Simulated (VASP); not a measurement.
YAgS2 (strained I-III-VI2 or I-V-VI2 ordering on rocksalt lattice): a PBE single-point calculation in VASP

INCAR

```
NELM = 120
EDIFF = 1E-7
LREAL = .FALSE.
NSW = 0
SIGMA = 0.02
IBRION = -1
LCHARG = .FALSE.
LWAVE = .FALSE.
NBANDS = 25
ISMEAR = -1
ENCUT = 520
GGA = PE
ISIF = 2
PREC = Accurate
LASPH = .TRUE.
```

KPOINTS

```
KPOINTS created by Atomic Simulation Environment
0
Gamma
8 8 8
0 0 0
```

KPOINTS_OPT

```
special points
11
Reciprocal
0.0000000000 0.0000000000 0.0000000000 1
0.5000000000 0.5000000000 0.5000000000 1
0.8099342593 0.1900657407 0.5000000000 1
0.5000000000 -0.1900657407 0.1900657407 1
0.5000000000 0.0000000000 0.0000000000 1
0.3450328703 -0.3450328703 0.0000000000 1
0.6549671297 0.0000000000 0.3450328703 1
0.5000000000 0.0000000000 0.5000000000 1
0.3000000000 0.0000000000 0.3000000000 1
-0.0312500000 0.1953120000 0.1953120000 1
0.0000000000 0.5000000000 0.5000000000 1
```

POSCAR

```
Ag Y  S
 1.0000000000000000
     2.0529588859705541    1.1852763654336671    5.9858601244033007
    -2.0529588859705541    1.1852763654336671    5.9858601244033007
     0.0000000000000000   -2.3705527309173342    5.9858601243934002
 Ag  Y   S
   1   1   2
Cartesian
  2.0529588859705541  1.1852763654336671  5.9858601244033007
 -0.0000000000000001 -0.0000000000250005  8.9787901866000013
  0.0000000000000000 -0.0000000000123412  4.4323655179314194
 -0.0000000000000000 -0.0000000000376589 13.5252148552685796
```

VASP ran with the recommended PBE PAW datasets (34 valence electrons in the cell).

Command

```
mpirun -np 1 vasp_std
```

OSZICAR

```
N       E                     dE             d eps       ncg     rms          rms(c)
DAV:   1     0.187915053518E+03    0.18792E+03   -0.16087E+04  3290   0.126E+03
DAV:   2    -0.116070963679E+02   -0.19952E+03   -0.18855E+03  3798   0.282E+02
DAV:   3    -0.241134946675E+02   -0.12506E+02   -0.12397E+02  5155   0.604E+01
DAV:   4    -0.244537422553E+02   -0.34025E+00   -0.33945E+00  4519   0.861E+00
DAV:   5    -0.244612095261E+02   -0.74673E-02   -0.74653E-02  4589   0.114E+00    0.268E+01
DAV:   6    -0.226400819866E+02    0.18211E+01   -0.39380E+00  3781   0.156E+01    0.213E+01
DAV:   7    -0.225989086125E+02    0.41173E-01   -0.15279E+00  4126   0.655E+00    0.833E+00
DAV:   8    -0.225708822810E+02    0.28026E-01   -0.21788E-01  3739   0.227E+00    0.722E-01
DAV:   9    -0.225702305794E+02    0.65170E-03   -0.13029E-02  3965   0.617E-01    0.434E-01
DAV:  10    -0.225702119259E+02    0.18653E-04   -0.15827E-03  3945   0.201E-01    0.199E-01
DAV:  11    -0.225702719110E+02   -0.59985E-04   -0.21888E-04  4318   0.966E-02    0.479E-02
DAV:  12    -0.225702797292E+02   -0.78182E-05   -0.15624E-05  4364   0.208E-02    0.243E-02
DAV:  13    -0.225702845827E+02   -0.48535E-05   -0.74249E-06  3912   0.167E-02    0.836E-03
DAV:  14    -0.225702845802E+02    0.24597E-08   -0.32151E-07  3962   0.399E-03
   1 F= -.22570285E+02 E0= -.22570285E+02  d E =-.195284E-11
       N       E                     dE             ncg
DAV:   1     0.405212990483E+04   -0.85972E+04      550
DAV:   2     0.185234867931E+04   -0.21998E+04      665
DAV:   3     0.171383293769E+04   -0.13852E+03      863
DAV:   4     0.170955663610E+04   -0.42763E+01      770
DAV:   5     0.170946547326E+04   -0.91163E-01      761
DAV:   6     0.170946463737E+04   -0.83589E-03      746
DAV:   7     0.170946461079E+04   -0.26587E-04      768
DAV:   8     0.170946461024E+04   -0.54677E-06      721
DAV:   9     0.170946461023E+04   -0.58631E-08      474
```

From OUTCAR

```
k-points           NKPTS =     65   k-points in BZ     NKDIM =     65   number of bands    NBANDS=     25

   NELECT =      34.0000    total number of electrons

   dimension x,y,z NGX =    48 NGY =   48 NGZ =   48
   dimension x,y,z NGXF=    96 NGYF=   96 NGZF=   96

  energy-cutoff  :      520.00
  volume of cell :       87.39
      direct lattice vectors                 reciprocal lattice vectors
     2.052958886  1.185276365  5.985860124     0.243550908  0.140614182  0.055686790
    -2.052958886  1.185276365  5.985860124    -0.243550908  0.140614182  0.055686790
     0.000000000 -2.370552731  5.985860124     0.000000000 -0.281228364  0.055686790

 k-points in reciprocal lattice and weights: KPOINTS created by Atomic Simulation Env
   0.00000000  0.00000000  0.00000000       0.002
   0.12500000 -0.00000000 -0.00000000       0.012
   0.25000000 -0.00000000 -0.00000000       0.012
   0.37500000 -0.00000000 -0.00000000       0.012
   0.50000000 -0.00000000 -0.00000000       0.006
   0.12500000  0.12500000 -0.00000000       0.012
   0.25000000  0.12500000 -0.00000000       0.023
   0.37500000  0.12500000 -0.00000000       0.023
   ...

 E-fermi :   4.7848

 k-point     1 :       0.0000    0.0000    0.0000
  band No.  band energies     occupation
      1     -38.0102      2.00000
      2     -18.0733      2.00000
      3     -17.9116      2.00000
      4     -17.9116      2.00000
      5      -8.1480      2.00000
      6      -6.9850      2.00000
      7      -0.3310      2.00000
      8       0.4665      2.00000
      9       0.4665      2.00000
     10       1.4995      2.00000
     11       1.4995      2.00000
     12       1.8645      2.00000
     13       2.8312      2.00000
     14       2.8312      2.00000
     15       3.2970      2.00000
     16       3.2970      2.00000
     17       3.7675      2.00000
     18       6.5460      0.00000
     19       7.0846      0.00000
     20       7.0846      0.00000
     21       8.0511      0.00000
     22       8.1284      0.00000
     23       9.8805      0.00000
     24       9.8805      0.00000
     25      11.1368      0.00000

 k-point     2 :       0.1250   -0.0000   -0.0000
  band No.  band energies     occupation
      1     -38.0089      2.00000
      2     -18.0673      2.00000
      3     -17.9375      2.00000
      4     -17.9167      2.00000
      5      -8.0362      2.00000
      6      -7.0322      2.00000
      7      -0.1606      2.00000
      8       0.5180      2.00000
      9       0.5728      2.00000
     10       1.3910      2.00000
     11       1.4621      2.00000
     12       1.8101      2.00000
     13       2.1965      2.00000
     14       2.7304      2.00000
     15       2.9799      2.00000
     16       3.3513      2.00000
     17       4.0985      2.00000
     18       6.8499      0.00000
     19       7.2811      0.00000
     20       7.3049      0.00000
     21       7.9117      0.00000
     22       8.4756      0.00000
     23       9.5816      0.00000
     24       9.6831      0.00000
     25      11.4462      0.00000

 k-point     3 :       0.2500   -0.0000   -0.0000
  band No.  band energies     occupation
      1     -38.0059      2.00000
      2     -18.0533      2.00000
      3     -17.9984      2.00000
      4     -17.9290      2.00000
      5      -7.7632      2.00000
      6      -7.1274      2.00000
      7       0.1950      2.00000
      8       0.6358      2.00000
      9       0.7655      2.00000
     10       0.8816      2.00000
     11       1.4130      2.00000
     12       1.5977      2.00000
     13       1.9557      2.00000
     14       2.4473      2.00000
     15       2.4669      2.00000
     16       3.5228      2.00000
     17       3.9800      2.00000
     18       6.7461      0.00000
     19       7.3644      0.00000
     20       7.8132      0.00000
     21       8.2595      0.00000
     22       9.3290      0.00000
     23       9.5290      0.00000
     24      10.2233      0.00000
     25      11.8789      0.00000

 k-point     4 :       0.3750   -0.0000   -0.0000
  band No.  band energies     occupation
      1     -38.0029      2.00000
      2     -18.0620      2.00000
      3     -18.0351      2.00000
      4     -17.9413      2.00000
      5      -7.5066      2.00000
      6      -7.1763      2.00000
      7       0.3389      2.00000
      8       0.4740      2.00000
      9       0.7247      2.00000
     10       1.0345      2.00000
     11       1.3410      2.00000
     12       1.4887      2.00000
     13       1.7276      2.00000
     14       2.0834      2.00000
     15       2.4100      2.00000
     16       3.5952      2.00000
     17       3.7243      2.00000
     18       6.6252      0.00000
     19       7.8083      0.00000
     20       8.2481      0.00000
     21       8.3291      0.00000
     22       9.3551      0.00000
     23      10.2582      0.00000
     24      11.2850      0.00000
     25      11.4822      0.00000

 k-point     5 :       0.5000   -0.0000   -0.0000
  band No.  band energies     occupation
      1     -38.0017      2.00000
      2     -18.0853      2.00000
      3     -18.0302      2.00000
      4     -17.9464      2.00000
      5      -7.4310      2.00000
      6      -7.1576      2.00000
      7       0.3307      2.00000
      8       0.4961      2.00000
      9       0.7455      2.00000
     10       0.7956      2.00000
     11       1.5587      2.00000
     12       1.6189      2.00000
     13       1.7257      2.00000
     14       1.7486      2.00000
     15       2.1559      2.00000
     16       3.6771      2.00000
     17       3.8148      2.00000
     18       6.5529      0.00000
     19       8.2223      0.00000
     20       8.3867      0.00000
     21       8.4056      0.00000
     22       9.4384      0.00000
     23       9.9661      0.00000
     24      11.0784      0.00000
     25      11.4439      0.00000

 k-point     6 :       0.1250    0.1250   -0.0000
  band No.  band energies     occupation
      1     -38.0089      2.00000
      2     -18.0674      2.00000
      3     -17.9375      2.00000
      4     -17.9167      2.00000
      5      -8.0238      2.00000
      6      -7.0493      2.00000
      7      -0.1222      2.00000
      8       0.5513      2.00000
      9       0.5675      2.00000
     10       1.3950      2.00000
     11       1.4467      2.00000
     12       1.8337      2.00000
     13       2.3381      2.00000
     14       2.4125      2.00000
     15       2.7251      2.00000
     16       3.7188      2.00000
     17       4.1190      2.00000
     18       6.7622      0.00000
     19       7.3159      0.00000
     20       7.3799      0.00000
     21       7.9456      0.00000
     22       8.4826      0.00000
     23       9.1785      0.00000
     24      10.0604      0.00000
     25      11.0852      0.00000

 k-point     7 :       0.2500    0.1250   -0.0000
  band No.  band energies     occupation
      1     -38.0068      2.00000
      2     -18.0573      2.00000
      3     -17.9781      2.00000
      4     -17.9283      2.00000
      5      -7.8208      2.00000
      6      -7.1298      2.00000
      7       0.1421      2.00000
      8       0.6162      2.00000
      9       0.7677      2.00000
     10       1.0572      2.00000
     11       1.2825      2.00000
     12       1.6815      2.00000
     13       1.9934      2.00000
     14       2.2952      2.00000
     15       2.7556      2.00000
     16       3.3956      2.00000
     17       4.2140      2.00000
     18       7.0446      0.00000
     19       7.3073      0.00000
     20       7.3629      0.00000
     21       8.2192      0.00000
     22       8.8818      0.00000
     23       9.4885      0.00000
     24      10.5613      0.00000
     25      11.2126      0.00000

 k-point     8 :       0.3750    0.1250   -0.0000
  band No.  band energies     occupation
      1     -38.0038      2.00000
      2     -18.0443      2.00000
      3     -18.0307      2.00000
      4     -17.9471      2.00000
      5      -7.5551      2.00000
      6      -7.1911      2.00000
      7       0.3218      2.00000
      8       0.4518      2.00000
      9       0.7232      2.00000
     10       1.0501      2.00000
     11       1.2277      2.00000
     12       1.5370      2.00000
     13       1.8534      2.00000
     14       2.2199      2.00000
     15       2.8830      2.00000
     16       3.0468      2.00000
     17       3.8557      2.00000
     18       7.0057      0.00000
     19       7.3412      0.00000
     20       7.7039      0.00000
     21       8.4174      0.00000
     22       9.3482      0.00000
     23      10.9352      0.00000
     24      11.0892      0.00000
     25      11.4786      0.00000

 ...

  Total       -1.2590707     -1.2590707      0.0975992      0.0000000     -0.0000000      0.0000000
  in kB      -23.0825093    -23.0825093      1.7892835      0.0000000     -0.0000000      0.0000000
  external PRESSURE =     -14.7919117 kB  Pullay stress =       0.0000000 kB

 POSITION                                       TOTAL-FORCE (eV/Angst)
 -----------------------------------------------------------------------------------
      0.00000      0.00000      0.00000         0.000000     -0.000000      0.000000
      0.00000     -0.00000      8.97879        -0.000000     -0.000000      0.000000
      0.00000     -0.00000      4.43237         0.000000     -0.000000      0.001499
      0.00000     -0.00000     13.52521         0.000000      0.000000     -0.001499
 -----------------------------------------------------------------------------------
    total drift:                               -0.000000     -0.000000     -0.000000

  FREE ENERGIE OF THE ION-ELECTRON SYSTEM (eV)
  ---------------------------------------------------
  free  energy   TOTEN  =       -22.5702845802 eV

  energy  without entropy=      -22.5702845802  energy(sigma->0) =      -22.57028458
```

```yaml
gap_between_bands_v_and_c: 2.13 eV
least_direct_gap: 2.21 eV
pressure: -1.5 GPa
```

Band v is the last that the valence electrons fill when counted band by band, and c is the next.

The run took about 4.5 min on one core of a shared host (Intel Xeon Platinum 8488C) and held 0.43 GiB at most.
